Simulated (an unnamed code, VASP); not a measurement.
**SiBPC (SiC/BP (110)) in two plane-wave programs**

Wanted: the spread between two codes on one cell, functional and k mesh.

Calculated with the unnamed code; plane waves, with VASP 6.6.1 beside it; single point at LDA.

**1. Starting point**

The cell holds 24 atoms: 6 Si, 6 C, 6 B and 6 P. Its edges and angles: a = 3.063 Å, b = 4.331 Å, c = 19.073 Å, α = 90.0°, β = 90.0°, γ = 90.0°. It derives from SiC. As first built, before any earlier steps moved the atoms (in the runner's words): superlattice of 12 atoms of SiC and 12 of BP on the SiC lattice. The structure's axis is c.

**2. VASP: single point, LDA**

With cell and atoms fixed, the geometry can't cause a difference; cores, projectors, grids and the points listed under the comparison can.

Lines of VASP's logs that name or quote its potential files are left out.

Contents of INCAR:

```
SYSTEM = SiBPC
PREC = Accurate
ENCUT = 520
EDIFF = 1E-06
NELM = 120
ISMEAR = 0
SIGMA = 0.05
LREAL = .FALSE.
ALGO = Normal
GGA = CA
NBANDS = 100
LORBIT = 11
LWAVE = .FALSE.
LCHARG = .TRUE.
KPAR = 4
NCORE = 2
LVHAR = .TRUE.
NEDOS = 1500
```

Contents of POSCAR:

```
SiBPC
1.0
    3.0628407650      0.0000000000      0.0000000000
    0.0000000000      4.3314385940      0.0000000000
    0.0000000000      0.0000000000     19.0734478701
Si C B P
6 6 6 6
Direct
    0.0000000000      0.0386690319      0.0043551631
    0.5000000000      0.5295944772      0.0805387121
    0.0000000000      0.0290828084      0.1635625506
    0.5000000000      0.5290828084      0.2430437374
    0.0000000000      0.0295944772      0.3260675769
    0.5000000000      0.5386690319      0.4022511249
    0.5000000000      0.2795414559      0.9988010865
    0.0000000000      0.7778246496      0.0828915137
    0.5000000000      0.2782585742      0.1619698160
    0.0000000000      0.7782585742      0.2446364720
    0.5000000000      0.2778246496      0.3237147753
    0.0000000000      0.7795414559      0.4078052015
    0.0000000000      0.9618525234      0.4842882146
    0.5000000000      0.4686164155      0.5779116317
    0.0000000000      0.9685916415      0.6592128022
    0.5000000000      0.4685916415      0.7473934858
    0.0000000000      0.9686164155      0.8286946563
    0.5000000000      0.4618525234      0.9223180734
    0.5000000000      0.2205993951      0.4943654122
    0.0000000000      0.7240806423      0.5734836371
    0.5000000000      0.2232883849      0.6623230364
    0.0000000000      0.7232883849      0.7442832516
    0.5000000000      0.2240806423      0.8331226509
    0.0000000000      0.7205993951      0.9122408758
```

Contents of KPOINTS:

```
Automatic mesh
0
Gamma
7 5 1
0 0 0
```

The projector-augmented-wave data sets are Si, C, B and P (LDA family, release 64).

Command:

```sh
$ mpirun -np 8 vasp_std
```

Numbers of over 12 decimals in the logs are rounded to 6 here.

What it wrote:

```text
[banner, memory and clock lines left out]
running    8 mpi-ranks, on    1 nodes
 distrk:  each k-point on    2 cores,    4 groups
 distr:  one band on    2 cores,    1 groups

 POSCAR found type information on POSCAR SiC B P
 POSCAR found :  4 types and      24 ions
|                                                                             |
|               ----> ADVICE to this user running VASP <----                  |
|                                                                             |
|     You have a (more or less) 'large supercell' and for larger cells it     |
|     might be more efficient to use real-space projection operators.         |
|     Therefore, try LREAL= Auto in the INCAR file.                           |
|     Mind: For very accurate calculation, you might also keep the            |
|     reciprocal projection scheme (i.e. LREAL=.FALSE.).                      |
|                                                                             |

 LDA part: xc-table for (Slater(with rela. corr.)+CA(PZ))
 , standard interpolation
 POSCAR, INCAR and KPOINTS ok, starting setup
 FFT: planning ... GRIDC
 FFT: planning ... GRID_SOFT
 FFT: planning ... GRID
 WAVECAR not read
 entering main loop
       N       E                     dE             d eps       ncg     rms          rms(c)
DAV:   1     0.209187273509E+03    0.20919E+03   -0.41159E+04  2400   0.864E+02
DAV:   2    -0.181175928123E+03   -0.39036E+03   -0.36447E+03  2864   0.179E+02
DAV:   3    -0.202562381414E+03   -0.21386E+02   -0.21069E+02  3008   0.364E+01
DAV:   4    -0.202795191357E+03   -0.23281E+00   -0.23238E+00  2992   0.436E+00
DAV:   5    -0.202797766676E+03   -0.25753E-02   -0.25744E-02  2984   0.451E-01    0.296E+01
DAV:   6    -0.185757533400E+03    0.17040E+02   -0.20465E+01  2852   0.134E+01    0.157E+01
DAV:   7    -0.185019230506E+03    0.73830E+00   -0.98189E+00  2912   0.736E+00    0.527E+00
DAV:   8    -0.184758676968E+03    0.26055E+00   -0.63657E-01  2744   0.226E+00    0.200E+00
DAV:   9    -0.184726495680E+03    0.32181E-01   -0.15353E-01  2760   0.108E+00    0.656E-01
DAV:  10    -0.184726767756E+03   -0.27208E-03   -0.71563E-03  2944   0.219E-01    0.360E-01
DAV:  11    -0.184726686898E+03    0.80858E-04   -0.77035E-04  2792   0.743E-02    0.715E-02
DAV:  12    -0.184726650633E+03    0.36265E-04   -0.31843E-04  3016   0.497E-02    0.594E-02
DAV:  13    -0.184726647845E+03    0.27882E-05   -0.55347E-05  2792   0.193E-02    0.472E-02
DAV:  14    -0.184726644211E+03    0.36336E-05   -0.98467E-06  2800   0.801E-03    0.771E-03
DAV:  15    -0.184726643972E+03    0.23951E-06   -0.38964E-06  2848   0.607E-03
   1 F= -.18472664E+03 E0= -.18472642E+03  d E =-.444360E-03
```

Hardware: 8 MPI ranks of Intel Xeon 6975P-C (Granite Rapids), shared host.

From OUTCAR (step 2):

```text
ion  position               nearest neighbor table
   1  0.000  0.039  0.004-   7 1.86   7 1.86   8 1.88  24 2.23   2 3.00   2 3.00   3 3.04   2 3.05
                             2 3.05
   2  0.500  0.530  0.081-   8 1.87   8 1.87   9 1.90   7 1.90   1 3.00   1 3.00   1 3.05   1 3.05
                             3 3.09   3 3.09   3 3.09   3 3.09   4 3.10
   3  0.000  0.029  0.164-   9 1.87   9 1.87   8 1.88  10 1.89   1 3.04   4 3.06   4 3.06   4 3.06
                             4 3.06   2 3.09   2 3.09   2 3.09   2 3.09   5 3.10
   4  0.500  0.529  0.243-  10 1.87  10 1.87  11 1.88   9 1.89   6 3.04   3 3.06   3 3.06   3 3.06
                             3 3.06   5 3.09   5 3.09   5 3.09   5 3.09   2 3.10
   5  0.000  0.030  0.326-  11 1.87  11 1.87  10 1.90  12 1.90   6 3.00   6 3.00   6 3.05   6 3.05
                             4 3.09   4 3.09   4 3.09   4 3.09   3 3.10
   6  0.500  0.539  0.402-  12 1.86  12 1.86  11 1.88  19 2.23   5 3.00   5 3.00   4 3.04   5 3.05
                             5 3.05
   7  0.500  0.280  0.999-  18 1.66   1 1.86   1 1.86   2 1.90
   8  0.000  0.778  0.083-   2 1.87   2 1.87   1 1.88   3 1.88
   9  0.500  0.278  0.162-   3 1.87   3 1.87   4 1.89   2 1.90
  10  0.000  0.778  0.245-   4 1.87   4 1.87   3 1.89   5 1.90
  11  0.500  0.278  0.324-   5 1.87   5 1.87   6 1.88   4 1.88
  12  0.000  0.780  0.408-  13 1.66   6 1.86   6 1.86   5 1.90
  13  0.000  0.962  0.484-  12 1.66  19 1.91  19 1.91  20 1.99
  14  0.500  0.469  0.578-  20 1.89  20 1.89  19 1.92  21 1.93
  15  0.000  0.969  0.659-  21 1.89  21 1.89  22 1.94  20 1.95
  16  0.500  0.469  0.747-  22 1.89  22 1.89  21 1.94  23 1.95
  17  0.000  0.969  0.829-  23 1.89  23 1.89  24 1.92  22 1.93
  18  0.500  0.462  0.922-   7 1.66  24 1.91  24 1.91  23 1.99
  19  0.500  0.221  0.494-  13 1.91  13 1.91  14 1.92   6 2.23
  20  0.000  0.724  0.573-  14 1.89  14 1.89  15 1.95  13 1.99
  21  0.500  0.223  0.662-  15 1.89  15 1.89  14 1.93  16 1.94
  22  0.000  0.723  0.744-  16 1.89  16 1.89  17 1.93  15 1.94
  23  0.500  0.224  0.833-  17 1.89  17 1.89  16 1.95  18 1.99
  24  0.000  0.721  0.912-  18 1.91  18 1.91  17 1.92   1 2.23

  LATTYP: Found a simple orthorhombic cell.
 ALAT       =     3.0628407650
 B/A-ratio  =     1.4141899388
 C/A-ratio  =     6.2273716897

 Subroutine GETGRP returns: Found  4 space group operations
 (whereof  2 operations were pure point group operations)

The static configuration has the point symmetry C_1h.
 The point group associated with its full space group is C_2v.

 Found     12 irreducible k-points:

   k-points           NKPTS =     12   k-points in BZ     NKDIM =     12   number of bands    NBANDS=    100

   dimension x,y,z NGX =    24 NGY =   32 NGZ =  144
   dimension x,y,z NGXF=    48 NGYF=   64 NGZF=  288

   ENCUT  =  520.0 eV  38.22 Ry    6.18 a.u.   5.69  8.05 35.46*2*pi/ulx,y,z

   NELECT =      96.0000    total number of electrons

 k-points in reciprocal lattice and weights: Automatic mesh
   0.00000000  0.00000000  0.00000000       0.029
   0.14285714  0.00000000  0.00000000       0.057
   0.28571429  0.00000000  0.00000000       0.057
   0.42857143  0.00000000  0.00000000       0.057
   0.00000000  0.20000000  0.00000000       0.057
   0.14285714  0.20000000  0.00000000       0.114
   0.28571429  0.20000000  0.00000000       0.114
   0.42857143  0.20000000  0.00000000       0.114
   0.00000000  0.40000000  0.00000000       0.057
   0.14285714  0.40000000  0.00000000       0.114
   0.28571429  0.40000000  0.00000000       0.114
   0.42857143  0.40000000  0.00000000       0.114

 average (electrostatic) potential at core
       1 -82.2498       2 -82.3601       3 -82.3717       4 -82.3717       5 -82.3601
       6 -82.2498       7 -49.4833       8 -49.4817       9 -49.4748      10 -49.4748
      11 -49.4817      12 -49.4833      13 -28.6383      14 -28.3829      15 -28.3686
      16 -28.3686      17 -28.3829      18 -28.6383      19 -80.7269      20 -80.8044
      21 -80.7914      22 -80.7914      23 -80.8044      24 -80.7269

 E-fermi :   9.0501

 k-point     1 :       0.0000    0.0000    0.0000
  band No.  band energies     occupation
    ...
     44       8.0628      2.00000
     45       8.3846      2.00000
     46       8.6843      2.00000
     47       8.7617      2.00000
     48       8.9933      1.89158
     49       9.1068      0.10842
     50      10.4357      0.00000
     51      10.4448      0.00000
     52      10.8199      0.00000
     53      11.3186      0.00000
    ...

 k-point     2 :       0.1429    0.0000    0.0000
  band No.  band energies     occupation
    ...
     44       6.9765      2.00000
     45       7.3503      2.00000
     46       7.6058      2.00000
     47       8.0724      2.00000
     48       8.2605      2.00000
     49       9.6630      0.00000
     50      11.3887      0.00000
     51      11.4950      0.00000
     52      11.8490      0.00000
     53      11.9604      0.00000
    ...

 k-point     3 :       0.2857    0.0000    0.0000
  band No.  band energies     occupation
    ...
     44       6.1244      2.00000
     45       6.2293      2.00000
     46       6.3891      2.00000
     47       6.6784      2.00000
     48       7.7523      2.00000
     49      10.3972      0.00000
     50      10.5113      0.00000
     51      10.5978      0.00000
     52      11.1450      0.00000
     53      11.1557      0.00000
    ...

  Total       17.3790803     12.0422883     -7.3905086      0.0000000      0.0000000      0.0000000
  in kB      110.0402542     76.2489411    -46.7949647      0.0000000      0.0000000      0.0000000
  external PRESSURE =      46.4980769 kB  Pullay stress =       0.0000000 kB

  energy-cutoff  :      520.00
  volume of cell :      253.04
      direct lattice vectors                 reciprocal lattice vectors
     3.062840765  0.000000000  0.000000000     0.326494283  0.000000000  0.000000000
     0.000000000  4.331438594  0.000000000     0.000000000  0.230870178  0.000000000
     0.000000000  0.000000000 19.073447870     0.000000000  0.000000000  0.052428906

 POSITION                                       TOTAL-FORCE (eV/Angst)
 -----------------------------------------------------------------------------------
      0.00000      0.16749      0.08307         0.000000     -0.145223      0.023424
      1.53142      2.29391      1.53615         0.000000     -0.110882      0.022043
      0.00000      0.12597      3.11970         0.000000     -0.131529     -0.010050
      1.53142      2.29169      4.63568         0.000000     -0.131529      0.010050
      0.00000      0.12819      6.21923         0.000000     -0.110882     -0.022043
      1.53142      2.33321      7.67232         0.000000     -0.145223     -0.023424
      1.53142      1.21082     19.05058         0.000000      0.126404     -0.020407
      0.00000      3.36910      1.58103         0.000000      0.158674     -0.002544
      1.53142      1.20526      3.08932         0.000000      0.132701      0.012829
      0.00000      3.37098      4.66606         0.000000      0.132701     -0.012829
      1.53142      1.20338      6.17436         0.000000      0.158674      0.002544
      0.00000      3.37654      7.77825         0.000000      0.126404      0.020407
      0.00000      4.16621      9.23705         0.000000     -0.112777     -0.051856
      1.53142      2.02978     11.02277         0.000000     -0.176436      0.003413
      0.00000      4.19540     12.57346         0.000000     -0.159285      0.011431
      1.53142      2.02968     14.25537         0.000000     -0.159285     -0.011431
      0.00000      4.19550     15.80606         0.000000     -0.176436     -0.003413
      1.53142      2.00049     17.59179         0.000000     -0.112777      0.051856
      1.53142      0.95551      9.42925         0.000000      0.141461      0.013453
      0.00000      3.13631     10.93831         0.000000      0.119855      0.010650
      1.53142      0.96716     12.63278         0.000000      0.157037     -0.012326
      0.00000      3.13288     14.19605         0.000000      0.157037      0.012326
      1.53142      0.97059     15.89052         0.000000      0.119855     -0.010650
      0.00000      3.12123     17.39958         0.000000      0.141461     -0.013453
 -----------------------------------------------------------------------------------
    total drift:                                0.000000      0.001123      0.000006

  FREE ENERGIE OF THE ION-ELECTRON SYSTEM (eV)
  ---------------------------------------------------
  free  energy   TOTEN  =      -184.7266439717 eV

  energy  without entropy=     -184.7261996119  energy(sigma->0) =     -184.72642179

 total charge
# of ion       s       p       d       tot
------------------------------------------
    1        0.728   1.004   0.000   1.733
    2        0.715   0.986   0.000   1.701
    3        0.714   0.990   0.000   1.704
    4        0.714   0.990   0.000   1.704
    5        0.715   0.986   0.000   1.701
    6        0.728   1.004   0.000   1.733
    7        0.826   1.710   0.000   2.535
    8        0.831   1.723   0.000   2.554
    9        0.829   1.716   0.000   2.545
   10        0.829   1.716   0.000   2.545
   11        0.831   1.723   0.000   2.554
   12        0.826   1.710   0.000   2.535
   13        0.666   1.328   0.000   1.993
   14        0.683   1.386   0.000   2.069
   15        0.679   1.378   0.000   2.057
   16        0.679   1.378   0.000   2.057
   17        0.683   1.386   0.000   2.069
   18        0.666   1.328   0.000   1.993
   19        1.003   1.654   0.000   2.657
   20        0.997   1.626   0.000   2.624
   21        0.997   1.639   0.000   2.635
   22        0.997   1.639   0.000   2.635
   23        0.997   1.626   0.000   2.624
   24        1.003   1.654   0.000   2.657
--------------------------------------------------
tot         19.335  34.282   0.000  53.617

[... 3 further parts left out ...]
```

The run ends at a pressure of 4.65 GPa, with forces up to 0.18 eV/Å.

[end of part 1 of 2]

[Lines on the potential files, build, host, timing and source positions are cut from VASP's logs without a mark.]

[Logs are printed without paths, hosts, clocks, repeated set-up lines and the standing remarks that a program may print on its own settings, such as how far it seeks lower states.]

[Hosts, paths, dates, database ids (printed as entryN), source tags and the programs' standing remarks are cut or masked in the printed files.]
